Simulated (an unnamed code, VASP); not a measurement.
# W2C: VASP beside the unnamed code

One calculation is typed for both programs; each brings its own data sets. How far apart do they land? The cell is taken from a series of runs on this material, whose earlier steps may have relaxed, scaled, displaced or heated it; both programs get it as it stands.

Calculated with the unnamed code; plane waves, with VASP 6.6.1 beside it; PBE.

### 1. Starting point

The cell holds 3 atoms: 1 C and 2 W. Its edges and angles: a = 2.989 Å, b = 2.903 Å, c = 28.600 Å, α = 90.0°, β = 90.0°, γ = 121.0°. Vacuum lies along c.

### 2. VASP: zone-centre phonons, PBE

Second derivatives magnify differences that forces hide, and they need a tight electronic threshold.

Lines of VASP's logs that name or quote its potential files are left out.

Input file INCAR:

```
SYSTEM = W2C
PREC = Accurate
ENCUT = 600
EDIFF = 1E-08
NELM = 120
ISMEAR = 1
SIGMA = 0.2
LREAL = .FALSE.
ALGO = Normal
GGA = PE
NBANDS = 14
LASPH = .TRUE.
LORBIT = 11
LWAVE = .FALSE.
LCHARG = .FALSE.
ISIF = 2
IBRION = 8
GGA_COMPAT = .FALSE.
NELMDL = -8
KPAR = 2
```

Input file POSCAR:

```
W2C
1.0
    2.9888854564      0.0000000000      0.0000000000
   -1.4944427282      2.4888949369      0.0000000000
    0.0000000000      0.0000000000     28.6000000000
C W
1 2
Direct
    0.0000000000      0.0000000000      0.3496503497
    0.3398332534      0.6796665069      0.3939883851
    0.6601667466      0.3203334931      0.3053123143
```

Input file KPOINTS:

```
Automatic mesh
0
Gamma
18 18 1
0 0 0
```

Potentials, in the order of the species: C and W (PBE family, release 64).

Command:

```bash
mpirun -np 2 vasp_std
```

Numbers of over 12 decimals in the logs are rounded to 6 here.

Output:

```text
[banner, memory and clock lines left out]
running    2 mpi-ranks, on    1 nodes
 distrk:  each k-point on    1 cores,    2 groups
 distr:  one band on    1 cores,    1 groups

 POSCAR found type information on POSCAR C W
 POSCAR found :  2 types and       3 ions
 LDA part: xc-table for (Slater+PW92), standard interpolation
 POSCAR, INCAR and KPOINTS ok, starting setup
 FFT: planning ... GRIDC
 FFT: planning ... GRID_SOFT
 FFT: planning ... GRID
 WAVECAR not read
 entering main loop
       N       E                     dE             d eps       ncg     rms          rms(c)
DAV:   1     0.105857783836E+03    0.10586E+03   -0.55110E+03  2548   0.914E+02
DAV:   2    -0.221990830299E+02   -0.12806E+03   -0.12064E+03  4418   0.177E+02
DAV:   3    -0.362188044494E+02   -0.14020E+02   -0.13538E+02  3514   0.692E+01
DAV:   4    -0.367278309783E+02   -0.50903E+00   -0.50006E+00  3756   0.153E+01
DAV:   5    -0.367425736498E+02   -0.14743E-01   -0.14728E-01  3652   0.222E+00
DAV:   6    -0.367431114022E+02   -0.53775E-03   -0.53770E-03  3984   0.361E-01
DAV:   7    -0.367431165327E+02   -0.51306E-05   -0.51302E-05  3708   0.343E-02
DAV:   8    -0.367431166903E+02   -0.15752E-06   -0.15792E-06  4008   0.400E-03    0.365E+01
DAV:   9    -0.323481230322E+02    0.43950E+01   -0.19588E+01  3290   0.265E+01    0.129E+01
DAV:  10    -0.321147320166E+02    0.23339E+00   -0.17401E+00  2842   0.960E+00    0.627E+00
DAV:  11    -0.320782979069E+02    0.36434E-01   -0.20925E-01  3526   0.326E+00    0.725E-01
DAV:  12    -0.320699238378E+02    0.83741E-02   -0.30609E-02  3494   0.104E+00    0.243E-01
DAV:  13    -0.320691121702E+02    0.81167E-03   -0.45136E-03  3536   0.460E-01    0.961E-02
DAV:  14    -0.320690509272E+02    0.61243E-04   -0.15528E-04  3572   0.101E-01    0.570E-02
[...]
DAV:  21    -0.320692993684E+02   -0.93289E-05   -0.66665E-07  3340   0.269E-03    0.732E-04
DAV:  22    -0.320693052143E+02   -0.58459E-05   -0.18397E-07  3136   0.124E-03    0.757E-04
DAV:  23    -0.320693081596E+02   -0.29453E-05   -0.85158E-08  2928   0.727E-04    0.199E-04
DAV:  24    -0.320693091838E+02   -0.10242E-05   -0.26000E-08  3026   0.514E-04    0.141E-04
DAV:  25    -0.320693093986E+02   -0.21480E-06   -0.22782E-09  2556   0.230E-04    0.808E-05
DAV:  26    -0.320693095329E+02   -0.13433E-06   -0.22375E-09  2380   0.129E-04    0.201E-05
DAV:  27    -0.320693095826E+02   -0.49712E-07   -0.93664E-10  2326   0.877E-05    0.110E-05
DAV:  28    -0.320693095906E+02   -0.79610E-08   -0.18234E-10  2288   0.444E-05
   1 F= -.32069310E+02 E0= -.32070572E+02  d E =0.378724E-02
 Linear response reoptimize wavefunctions to high precision
DAV:   1    -0.320693095933E+02   -0.26937E-08   -0.49339E-11  2348   0.266E-05
DAV:   2    -0.320693095933E+02   -0.30923E-10    0.10429E-11  2162   0.124E-05
 Linear response DOF=           6
 Linear response progress:
  Degree of freedom:   1/  6
       N       E                     dE             d eps       ncg     rms          rms(c)
RMM:   1    -0.118056371298E+00   -0.11806E+00    0.10259E-01  6308   0.209E+00
RMM:   2    -0.118003056596E+00    0.53315E-04   -0.51048E-03  4103   0.562E-01    0.275E-01
RMM:   3    -0.118288055782E+00   -0.28500E-03   -0.90585E-04  4045   0.185E-01    0.148E-01
RMM:   4    -0.119328062020E+00   -0.10400E-02   -0.80804E-04  3932   0.159E-01    0.233E-02
RMM:   5    -0.119154463290E+00    0.17360E-03   -0.40275E-05  4175   0.425E-02    0.274E-03
RMM:   6    -0.119173102212E+00   -0.18639E-04   -0.28474E-06  4562   0.822E-03    0.130E-03
RMM:   7    -0.119156312014E+00    0.16790E-04   -0.29217E-07  4170   0.321E-03    0.470E-04
RMM:   8    -0.119163430937E+00   -0.71189E-05   -0.48365E-08  4268   0.119E-03    0.121E-04
RMM:   9    -0.119162265584E+00    0.11654E-05   -0.11459E-08  4502   0.363E-04    0.158E-05
RMM:  10    -0.119162392657E+00   -0.12707E-06   -0.54999E-09  4791   0.983E-05    0.749E-06
RMM:  11    -0.119162406434E+00   -0.13777E-07   -0.91115E-09  4615   0.377E-05    0.414E-06
RMM:  12    -0.119162410680E+00   -0.42458E-08   -0.82245E-09  4797   0.189E-05    0.146E-06
 first order change of Fermi-energy   0.13392E-03
 force on displaced ion       1 direction 1 : -16.518   0.000   0.000
 Linear response progress:
  Degree of freedom:   2/  6
       N       E                     dE             d eps       ncg     rms          rms(c)
RMM:   1    -0.118661183694E+00   -0.11866E+00    0.84370E-02  6264   0.206E+00
RMM:   2    -0.117686435159E+00    0.97475E-03   -0.47515E-03  4081   0.542E-01    0.264E-01
RMM:   3    -0.118019951789E+00   -0.33352E-03   -0.81579E-04  4045   0.176E-01    0.143E-01
RMM:   4    -0.119109179040E+00   -0.10892E-02   -0.78628E-04  4008   0.156E-01    0.375E-02
RMM:   5    -0.119053497161E+00    0.55682E-04   -0.63485E-05  4259   0.444E-02    0.214E-02
RMM:   6    -0.118906317507E+00    0.14718E-03   -0.15514E-05  3915   0.237E-02    0.328E-03
RMM:   7    -0.118918821962E+00   -0.12504E-04   -0.59088E-07  4399   0.511E-03    0.674E-04
RMM:   8    -0.118916708449E+00    0.21135E-05   -0.56562E-08  4483   0.120E-03    0.195E-04
RMM:   9    -0.118917713840E+00   -0.10054E-05    0.16387E-09  4597   0.315E-04    0.817E-05
RMM:  10    -0.118917875074E+00   -0.16123E-06   -0.12179E-08  4623   0.927E-05    0.215E-05
RMM:  11    -0.118918028042E+00   -0.15297E-06   -0.18168E-08  4512   0.431E-05    0.467E-06
RMM:  12    -0.118918005808E+00    0.22234E-07   -0.14312E-08  4893   0.197E-05    0.262E-06
RMM:  13    -0.118918008506E+00   -0.26986E-08   -0.20257E-09  4353   0.147E-05    0.121E-06
 first order change of Fermi-energy   0.12038E-02
 force on displaced ion       1 direction 2 :  -0.000 -16.426  -0.630
 Linear response progress:
  Degree of freedom:   3/  6
       N       E                     dE             d eps       ncg     rms          rms(c)
RMM:   1    -0.140859054618E+00   -0.14086E+00    0.18543E-01  6235   0.223E+00
RMM:   2    -0.144346806388E+00   -0.34878E-02   -0.51066E-03  4121   0.572E-01    0.593E-01
RMM:   3    -0.145041759579E+00   -0.69495E-03   -0.27251E-03  4164   0.296E-01    0.447E-01
RMM:   4    -0.148412389182E+00   -0.33706E-02   -0.53286E-03  4881   0.322E-01    0.268E-01
RMM:   5    -0.145205146828E+00    0.32072E-02   -0.24705E-03  4348   0.245E-01    0.261E-02
RMM:   6    -0.144993491864E+00    0.21165E-03   -0.99486E-05  4194   0.544E-02    0.118E-02
RMM:   7    -0.144979397768E+00    0.14094E-04   -0.52377E-06  4575   0.116E-02    0.323E-03
RMM:   8    -0.144965381211E+00    0.14017E-04   -0.42887E-07  4393   0.307E-03    0.112E-03
RMM:   9    -0.144964244883E+00    0.11363E-05   -0.13996E-07  4583   0.859E-04    0.241E-04
RMM:  10    -0.144964741408E+00   -0.49653E-06    0.68533E-08  4410   0.326E-04    0.825E-05
RMM:  11    -0.144964900310E+00   -0.15890E-06    0.52510E-08  4557   0.157E-04    0.373E-05
RMM:  12    -0.144964734619E+00    0.16569E-06    0.14598E-09  4568   0.113E-04    0.174E-05
RMM:  13    -0.144964716922E+00    0.17697E-07   -0.53157E-08  4634   0.109E-04    0.200E-05
RMM:  14    -0.144964796242E+00   -0.79320E-07    0.51644E-10  4610   0.531E-05    0.555E-06
RMM:  15    -0.144964781892E+00    0.14350E-07    0.15659E-08  4627   0.432E-05    0.218E-06
RMM:  16    -0.144964780691E+00    0.12009E-08    0.15050E-09  4594   0.234E-05    0.208E-06
 first order change of Fermi-energy   0.33008E-03
 force on displaced ion       1 direction 3 :   0.000  -0.630 -21.424
 Linear response progress:
  Degree of freedom:   4/  6
       N       E                     dE             d eps       ncg     rms          rms(c)
RMM:   1    -0.111027886350E+00   -0.11103E+00   -0.99384E-02  8120   0.194E+00
RMM:   2    -0.108830619555E+00    0.21973E-02   -0.35351E-03  7050   0.376E-01    0.206E-01
RMM:   3    -0.107934012691E+00    0.89661E-03   -0.50086E-04  7469   0.126E-01    0.124E-01
RMM:   4    -0.107445721500E+00    0.48829E-03   -0.53099E-04  7348   0.139E-01    0.172E-02
RMM:   5    -0.107473448328E+00   -0.27727E-04   -0.13510E-05  8156   0.202E-02    0.433E-03
RMM:   6    -0.107475800971E+00   -0.23526E-05   -0.18715E-06  8022   0.629E-03    0.307E-03
RMM:   7    -0.107476179707E+00   -0.37874E-06   -0.37067E-07  7812   0.287E-03    0.734E-04
RMM:   8    -0.107473955018E+00    0.22247E-05    0.59879E-08  8188   0.939E-04    0.145E-04
RMM:   9    -0.107473395414E+00    0.55960E-06    0.14318E-08  8522   0.281E-04    0.564E-05
RMM:  10    -0.107473266250E+00    0.12916E-06   -0.49951E-08  8139   0.117E-04    0.217E-05
RMM:  11    -0.107473275681E+00   -0.94305E-08   -0.21617E-08  8641   0.411E-05    0.767E-06
 first order change of Fermi-energy  -0.55634E-03
 force on displaced ion       2 direction 1 :  -6.976   0.022  -0.000
 Linear response progress:
  Degree of freedom:   5/  6
       N       E                     dE             d eps       ncg     rms          rms(c)
RMM:   1    -0.110737382967E+00   -0.11074E+00   -0.98767E-02  4518   0.195E+00
RMM:   2    -0.108560969279E+00    0.21764E-02   -0.34875E-03  3913   0.373E-01    0.204E-01
RMM:   3    -0.107582433547E+00    0.97854E-03   -0.53559E-04  4097   0.130E-01    0.122E-01
RMM:   4    -0.107050100366E+00    0.53233E-03   -0.57684E-04  4040   0.144E-01    0.211E-02
RMM:   5    -0.107070171823E+00   -0.20071E-04   -0.33482E-05  4449   0.289E-02    0.199E-02
RMM:   6    -0.107068897015E+00    0.12748E-05   -0.10118E-05  4272   0.156E-02    0.245E-03
RMM:   7    -0.107070146810E+00   -0.12498E-05   -0.59029E-07  4489   0.351E-03    0.752E-04
RMM:   8    -0.107068258232E+00    0.18886E-05   -0.26212E-08  4467   0.913E-04    0.260E-04
RMM:   9    -0.107067441867E+00    0.81637E-06   -0.34050E-09  4461   0.341E-04    0.101E-04
RMM:  10    -0.107067117442E+00    0.32442E-06    0.32008E-10  4529   0.160E-04    0.299E-05
RMM:  11    -0.107067181971E+00   -0.64528E-07    0.89990E-09  4630   0.694E-05    0.149E-05
RMM:  12    -0.107067180526E+00    0.14446E-08    0.17282E-08  4531   0.659E-05    0.989E-06
 first order change of Fermi-energy   0.22902E+00
 force on displaced ion       2 direction 2 :  -0.000  -7.579   0.675
 Linear response progress:
  Degree of freedom:   6/  6
       N       E                     dE             d eps       ncg     rms          rms(c)
RMM:   1    -0.159558817976E+00   -0.15956E+00   -0.10429E-01  4463   0.193E+00
RMM:   2    -0.156568336958E+00    0.29905E-02   -0.42016E-03  3983   0.405E-01    0.528E-01
RMM:   3    -0.156269525536E+00    0.29881E-03   -0.70191E-04  4294   0.142E-01    0.298E-01
RMM:   4    -0.156713843665E+00   -0.44432E-03   -0.68246E-04  4540   0.151E-01    0.133E-01
RMM:   5    -0.156319924426E+00    0.39392E-03   -0.36002E-04  4360   0.902E-02    0.413E-02
RMM:   6    -0.156316707974E+00    0.32165E-05   -0.20181E-05  4054   0.250E-02    0.840E-03
RMM:   7    -0.156287997763E+00    0.28710E-04   -0.32231E-06  4299   0.119E-02    0.242E-03
RMM:   8    -0.156288057138E+00   -0.59375E-07   -0.15319E-07  4526   0.206E-03    0.132E-03
RMM:   9    -0.156287608778E+00    0.44836E-06   -0.52239E-08  4312   0.123E-03    0.270E-04
RMM:  10    -0.156287734874E+00   -0.12610E-06   -0.80621E-09  4550   0.427E-04    0.837E-05
RMM:  11    -0.156288127544E+00   -0.39267E-06   -0.30853E-09  4540   0.217E-04    0.715E-05
RMM:  12    -0.156289293673E+00   -0.11661E-05   -0.10251E-08  4661   0.214E-04    0.407E-05
RMM:  13    -0.156289620770E+00   -0.32710E-06   -0.71283E-08  4728   0.997E-05    0.271E-05
RMM:  14    -0.156290028590E+00   -0.40782E-06   -0.89741E-08  4846   0.123E-04    0.944E-06
RMM:  15    -0.156290002462E+00    0.26129E-07   -0.12318E-07  4733   0.531E-05    0.802E-06
RMM:  16    -0.156290024765E+00   -0.22303E-07   -0.36254E-08  4741   0.440E-05    0.321E-06
RMM:  17    -0.156290024286E+00    0.47812E-09   -0.44944E-08  4591   0.276E-05    0.190E-06
 first order change of Fermi-energy  -0.29010E+00
 force on displaced ion       2 direction 3 :   0.000   0.701 -11.647
 Linear response finished
```

OUTCAR, selected parts (step 2):

```text
ion  position               nearest neighbor table
   1  0.000  0.000  0.350-   2 2.11   3 2.11   3 2.12   2 2.12   3 2.12   2 2.12
   2  0.340  0.680  0.394-   1 2.11   1 2.12   1 2.12   3 3.00   3 3.08   3 3.08
   3  0.660  0.320  0.305-   1 2.11   1 2.12   1 2.12   2 3.00   2 3.08   2 3.08

  LATTYP: Found a base centered orthorhombic cell.
 ALAT       =     2.9888854564
 B/A-ratio  =     1.6654334689
 C/A-ratio  =     9.5687842231

 Subroutine GETGRP returns: Found  4 space group operations
 (whereof  2 operations were pure point group operations)

The static configuration has the point symmetry C_1h.
 The point group associated with its full space group is C_2h.

 Found     91 irreducible k-points:

   k-points           NKPTS =     91   k-points in BZ     NKDIM =     91   number of bands    NBANDS=     14

   dimension x,y,z NGX =    24 NGY =   24 NGZ =  240
   dimension x,y,z NGXF=    48 NGYF=   48 NGZF=  480

   ENCUT  =  600.0 eV  44.10 Ry    6.64 a.u.   5.97  5.80 57.12*2*pi/ulx,y,z

   NELECT =      16.0000    total number of electrons

 k-points in reciprocal lattice and weights: Automatic mesh
   0.00000000  0.00000000  0.00000000       0.003
   0.05555556  0.00000000  0.00000000       0.012
   0.11111111  0.00000000  0.00000000       0.012
   0.16666667  0.00000000  0.00000000       0.012
   0.22222222  0.00000000  0.00000000       0.012
   0.27777778  0.00000000  0.00000000       0.012
   0.33333333  0.00000000  0.00000000       0.012
   0.38888889  0.00000000  0.00000000       0.012
   0.44444444  0.00000000  0.00000000       0.012
[...]
0.11111111  0.44444444  0.00000000       0.006
   0.00000000  0.50000000  0.00000000       0.003

 average (electrostatic) potential at core
       1 -58.5108       2 -48.8708       3 -48.8708

  Total       -3.0120416      0.0977758     -0.1081655      0.0000000      0.0135730      0.0000000
  in kB      -22.6824355      0.7363093     -0.8145492      0.0000000      0.1022125      0.0000000
  external PRESSURE =      -7.5868918 kB  Pullay stress =       0.0000000 kB

  energy-cutoff  :      600.00
  volume of cell :      212.76
      direct lattice vectors                 reciprocal lattice vectors
     2.988885456  0.000000000  0.000000000     0.334572875  0.200892369  0.000000000
    -1.494442728  2.488894937  0.000000000     0.000000000  0.401784738  0.000000000
     0.000000000  0.000000000 28.600000000     0.000000000  0.000000000  0.034965035

 POSITION                                       TOTAL-FORCE (eV/Angst)
 -----------------------------------------------------------------------------------
      0.00000      0.00000     10.00000         0.000000      0.000000      0.000000
     -0.00000      1.69162     11.26807         0.000000      0.005376     -0.033448
      1.49444      0.79728      8.73193        -0.000000     -0.005376      0.033448
 -----------------------------------------------------------------------------------
    total drift:                                0.000000      0.000000     -0.000002

 Eigenvectors and eigenvalues of the dynamical matrix
 ----------------------------------------------------

   1 f  =   21.256337 THz   133.557503 2PiTHz  709.035075 cm-1    87.909106 meV
             X         Y         Z           dx          dy          dz
      0.000000  0.000000 10.000000     0.000000    0.121155    0.976566
     -0.000000  1.691619 11.268068    -0.000000   -0.015527   -0.124815
      1.494443  0.797276  8.731932    -0.000000   -0.015527   -0.124815

   2 f  =   18.630051 THz   117.056062 2PiTHz  621.431605 cm-1    77.047665 meV
             X         Y         Z           dx          dy          dz
      0.000000  0.000000 10.000000     0.984063    0.000000   -0.000000
     -0.000000  1.691619 11.268068    -0.125737   -0.000000    0.000000
      1.494443  0.797276  8.731932    -0.125737   -0.000000    0.000000

   3 f  =   18.533993 THz   116.452512 2PiTHz  618.227459 cm-1    76.650401 meV
             X         Y         Z           dx          dy          dz
      0.000000  0.000000 10.000000    -0.000000    0.976583   -0.121133
     -0.000000  1.691619 11.268068     0.000000   -0.124752    0.015612
      1.494443  0.797276  8.731932     0.000000   -0.124752    0.015612

   4 f  =    4.164342 THz    26.165335 2PiTHz  138.907513 cm-1    17.222329 meV
             X         Y         Z           dx          dy          dz
      0.000000  0.000000 10.000000    -0.000000   -0.000000    0.000000
     -0.000000  1.691619 11.268068     0.000000   -0.188598    0.681492
      1.494443  0.797276  8.731932    -0.000000    0.188598   -0.681492

   5 f  =    2.935727 THz    18.445719 2PiTHz   97.925323 cm-1    12.141187 meV
             X         Y         Z           dx          dy          dz
      0.000000  0.000000 10.000000    -0.000000    0.000000   -0.000000
     -0.000000  1.691619 11.268068     0.000000    0.681492    0.188598
      1.494443  0.797276  8.731932    -0.000000   -0.681492   -0.188598

   6 f  =    2.751596 THz    17.288786 2PiTHz   91.783354 cm-1    11.379681 meV
             X         Y         Z           dx          dy          dz
      0.000000  0.000000 10.000000     0.000000   -0.000000   -0.000000
     -0.000000  1.691619 11.268068    -0.707107    0.000000    0.000000
      1.494443  0.797276  8.731932     0.707107   -0.000000   -0.000000

   7 f/i=    0.000663 THz     0.004166 2PiTHz    0.022118 cm-1     0.002742 meV
             X         Y         Z           dx          dy          dz
      0.000000  0.000000 10.000000     0.177819    0.000000   -0.000000
     -0.000000  1.691619 11.268068     0.695838    0.000000   -0.000000
      1.494443  0.797276  8.731932     0.695838    0.000000   -0.000000

   8 f/i=    0.001048 THz     0.006582 2PiTHz    0.034945 cm-1     0.004333 meV
             X         Y         Z           dx          dy          dz
      0.000000  0.000000 10.000000    -0.000000    0.159347   -0.078988
     -0.000000  1.691619 11.268068    -0.000000    0.623354   -0.309216
      1.494443  0.797276  8.731932    -0.000000    0.623354   -0.309216

   9 f/i=    0.003762 THz     0.023635 2PiTHz    0.125474 cm-1     0.015557 meV
             X         Y         Z           dx          dy          dz
      0.000000  0.000000 10.000000     0.000000    0.078845    0.159392
     -0.000000  1.691619 11.268068     0.000000    0.309234    0.623348
      1.494443  0.797276  8.731932     0.000000    0.309234    0.623348

 ELASTIC MODULI CONTR FROM IONIC RELAXATION (kBar)
 Direction    XX          YY          ZZ          XY          YZ          ZX
 --------------------------------------------------------------------------------
 XX        -555.4725   -675.7844   -411.6485      0.0000     67.0584     -0.0000
 YY        -675.7844  -1098.7040   -519.2293      0.0000    -39.0062     -0.0000
 ZZ        -411.6485   -519.2293   -306.2905      0.0000     41.6633     -0.0000
 XY           0.0000      0.0000      0.0000    -30.8420      0.0000     52.3303
 YZ          67.0584    -39.0062     41.6633      0.0000    -60.6783     -0.0000
 ZX          -0.0000     -0.0000     -0.0000     52.3303     -0.0000    -88.7897
 --------------------------------------------------------------------------------
```

(Continued in part 2 of 2.)

[Lines on the potential files, build, host, timing and source positions are cut from VASP's logs without a mark.]

[Logs are printed without paths, hosts, clocks, repeated set-up lines and the standing remarks that a program may print on its own settings, such as how far it seeks lower states.]

[Hosts, paths, dates, database ids (printed as entryN), source tags and the programs' standing remarks are cut or masked in the printed files.]

[VASP runs that did not converge can be left out without a line of their own.]
